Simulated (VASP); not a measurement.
Given:

```xyz
6
Lattice="2.7554 0.0000 0.0000 -1.3777 2.3863 0.0000 0.0000 0.0000 28.0998" Properties=species:S:1:pos:R:3 pbc="T T T"
Os     1.3777     0.7954    10.7770
Os     0.0000     1.5908     8.6865
Os     1.3777     0.7954    15.1534
Os     0.0000     1.5908    12.9464
Os     1.3777     0.7954    19.4133
Os     0.0000     1.5908    17.3228
```

All values below come from PBE GGA, VASP's PBE PAW potentials (set 64) (plane waves; VASP). Run with PREC = Normal, 400 eV cut-off, 11×11×1 Γ-centred mesh, first-order Methfessel-Paxton smearing of 0.10 eV, potentials Os.

Unless said otherwise, spin-orbit coupling is left out, though it shifts the bands of the heavy elements here.

### Question
Predict the energy per atom (σ→0), band gap (on the k-mesh) with the smallest direct gap where there is one.

### Answer

```json
{
  "band gap (on the k-mesh)": "none (metal, semimetal or under 0.01 eV)",
  "energy per atom (σ→0)": "-10.839 eV/atom"
}
```

Only differences to runs with the same potentials and settings are physical.

The cell is a thin slab with vacuum, built from Os (hcp): (001) face. VASP warned that the highest band is occupied, so more bands are needed.
